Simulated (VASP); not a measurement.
RbBr (rock salt), at 0.96 of the tabulated volume:

```xyz
2
Lattice="0.0000 3.3984 3.3984 3.3984 0.0000 3.3984 3.3984 3.3984 0.0000" Properties=species:S:1:pos:R:3 pbc="T T T"
Rb     0.0000     0.0000     0.0000
Br     3.3984     3.3984     3.3984
```

The lowest empty band near Γ, direction [100], from PBE with spin-orbit coupling in VASP (PAW); its two spin partners are averaged. The gap over the points computed is 4.26 eV, and the next band on that side lies 2.85 eV away at the edge.

Settings: 400 eV cut-off, 8×8×8 Γ-centred mesh, Gaussian smearing of 0.050 eV, potentials Rb_sv Br.

```tsv
distance from the edge in k (1/Å)	distance in energy (meV)
0.018	3.4
0.025	6.5
0.035	12.7
0.050	25.9
0.070	50.2
```

Question: Fit a parabola, E = ħ²k²/2m* (ħ²/2m0 = 3.810 eV Å²), and predict the row at 0.095 1/Å.

Answer: The electron mass is m* = 0.371 m0, and so 92.7 meV. The run gave 91.1 meV, -1.6 meV from the fit, since the band rises more slowly than a parabola farther from the edge.

Left out are points under 3 meV from the edge, since the levels carry 0.1 meV, and points farther than half the way to the next band.

The compound is RbBr in the rock salt structure. The cell was not relaxed at this level.
